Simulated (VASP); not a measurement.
VASP runs on Bi2O3 (space group P31c) share one base input (PBEsol GGA, plane waves, VASP's PBE PAW potentials (set 64)) and change the settings named in each case.

### POSCAR
```
Bi2O3
7.9409940
  1.0000000000   0.0000000000   0.0000000000
 -0.5000000000   0.8660253364   0.0000000000
  0.0000000000   0.0000000000   0.7793218330
Bi O
8 12
direct
  0.6550600000   0.8025800000   0.7600700000
  0.1974200000   0.8524800000   0.7600700000
  0.1475200000   0.3449400000   0.7600700000
  0.8025800000   0.6550600000   0.2600700000
  0.8524800000   0.1974200000   0.2600700000
  0.3449400000   0.1475200000   0.2600700000
  0.6666670000   0.3333330000   0.7533800000
  0.3333330000   0.6666670000   0.2533800000
  0.5041200000   0.5813900000   0.4579900000
  0.4186100000   0.9227300000   0.4579900000
  0.0772700000   0.4958800000   0.4579900000
  0.5813900000   0.5041200000   0.9579900000
  0.9227300000   0.4186100000   0.9579900000
  0.4958800000   0.0772700000   0.9579900000
  0.2516600000   0.1344000000   0.6397800000
  0.8656000000   0.1172600000   0.6397800000
  0.8827400000   0.7483400000   0.6397800000
  0.1344000000   0.2516600000   0.1397800000
  0.1172600000   0.8656000000   0.1397800000
  0.7483400000   0.8827400000   0.1397800000
```

### INCAR
```
SYSTEM=Bi2O3
PREC=Accurate; ENCUT=400; LREAL=Auto
LASPH=.True.
EDIFF=1E-6; NELM=100; ALGO=Normal
LMAXMIX=4
ISMEAR=-1; SIGMA=0.02
GGA=PS
ISIF=2
LWAVE=.False.; LCHARG=.False.
```

File KPOINTS:
```
Regular mesh
0
Gamma
 3 3 3
```

POTCAR, in this order: Bi_d O (PBE.64 set). Program: vasp_std.

| change | E(σ→0) (eV/atom) | pressure (GPa) |
|---|---|---|
| base run | -6.0398 | -12.12 |
| EDIFF = 1E-09, ENCUT = 560, KPOINTS 5×5×5 Γ-centred mesh | -6.0332 | -8.40 |
| ENCUT = 240, KPOINTS 6×6×6 Γ-centred mesh | -6.2197 | -75.60 |
| GGA removed, KPOINTS 4×4×4 Γ-centred mesh shifted by (0.5, 0.5, 0.5), POTCAR Bi_d O (LDA.64 set) | -6.4187 | -14.92 |
| ENCUT = 200, GGA removed, KPOINTS 2×2×2 Γ-centred mesh shifted by (0.5, 0.5, 0.5), POTCAR Bi_d O (LDA.64 set) | -6.5548 | -140.93 |
 Energies of different potentials or functionals have different zeros.  Unless said otherwise, spin-orbit coupling is left out, though it shifts the bands of the heavy elements here. At 400 eV the pressure can carry a Pulay error. Cutoffs of 240 and 200 eV are far too low for oxygen's potential: the huge negative pressures there are mostly Pulay error, and the energies aren't converged either.

Left out are runs that ran out of time, are held back, or changed the cell or the kind of run, fixed moments of cells without a moment, rows past the twelfth, gaps on odd meshes, pressures of charged cells and columns that move by less than the noise.

The structure comes from a computed database's Bi2O3 entry; how it stands against other phases isn't given here. The cell was not relaxed at this level, its lattice was scaled by up to 2.5 %.
